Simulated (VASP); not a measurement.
Input:

```xyz
8
Lattice="4.4858 0.0000 0.0000 0.0000 4.4858 0.0000 0.0000 0.0000 12.6020" Properties=species:S:1:pos:R:3 pbc="T T T"
Mg     2.2429     4.4858     7.6602
Mg     0.0000     2.2429     4.9419
Mg     2.2429     4.4858     1.6495
Mg     0.0000     2.2429    10.9525
Te     2.2429     2.2429     3.2976
Te     2.2429     2.2429     9.3045
Te     4.4858     4.4858     0.0000
Se     4.4858     4.4858     6.3010
```

Computed with r2SCAN meta-GGA, VASP's PBE PAW potentials (set 64) (plane waves; VASP). Run with 400 eV cut-off, 6×6×2 Γ-centred mesh, tetrahedra with Blöchl corrections, potentials Mg Te Se.

Unless said otherwise, spin-orbit coupling is left out, though it shifts the bands of the heavy elements here.

### Question
Tabulate the total density of states (states/eV per cell) against energy (eV; zero at the valence-band maximum or, without a gap, the Fermi level).

### Answer

(E (eV), DOS (states/eV)): (-9.97, 7.78); (-9.54, 0.01); (-9.10, 0.00); (-8.77, 0.00); (-8.33, 0.00); (-7.89, 0.00); (-7.46, 0.00); (-7.02, 0.00); (-6.69, 0.00); (-6.25, 0.00); (-5.81, 0.00); (-5.37, 0.00); (-4.94, 0.00); (-4.61, 0.00); (-4.17, 0.00); (-3.73, 0.00); (-3.29, 2.75); (-2.85, 6.82); (-2.53, 3.82); (-2.09, 5.21); (-1.65, 7.47); (-1.21, 9.98); (-0.88, 11.1); (-0.45, 9.09); (-0.01, 0.52); (0.43, 0.00); (0.87, 0.00); (1.20, 0.00); (1.64, 0.00); (2.07, 0.00); (2.51, 0.00); (2.95, 0.03); (3.28, 0.26); (3.72, 1.79); (4.16, 4.97); (4.59, 8.33)The table stops here because the run held only 21 bands for 32 electrons: higher bands are missing, and the last values listed may already be too low.
Within 2 eV below the valence-band maximum the largest weight inside VASP's projection spheres is Te p, then Se p.

The structure comes from a computed database's Mg4Te3Se entry (P-4m2); how it stands against other phases isn't given here. It was relaxed first.
